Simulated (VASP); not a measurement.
Here is the system:

```
CELL_PARAMETERS angstrom
      0.00000     2.23390     2.23390
      2.23390     0.00000     2.23390
      2.23390     2.23390     0.00000
ATOMIC_POSITIONS crystal
  Ta 0.00000 0.00000 0.00000
  C  0.50000 0.50000 0.50000
```

All values below come from PBE GGA, VASP's PBE PAW potentials (set 64) (plane waves; VASP). Numerical set-up: 400 eV cut-off, 9×9×9 Γ-centred mesh, Gaussian smearing of 0.050 eV, potentials Ta_pv C.

At this cut-off the stress carries a Pulay error, which pulls relaxed volumes low.

**Question.** Give the stress tensor in GPa (positive for a compressed cell).

**Answer.** 
```
1.58  0.00  0.00
0.00  1.58  0.00
0.00  0.00  1.58
```
The pressure is its mean diagonal, 1.58 GPa.

The structure comes from a computed database's TaC entry (Fm-3m); how it stands against other phases isn't given here. The cell was not relaxed at this level. The electron count is odd and the run is not spin-polarised, which forces a metal.
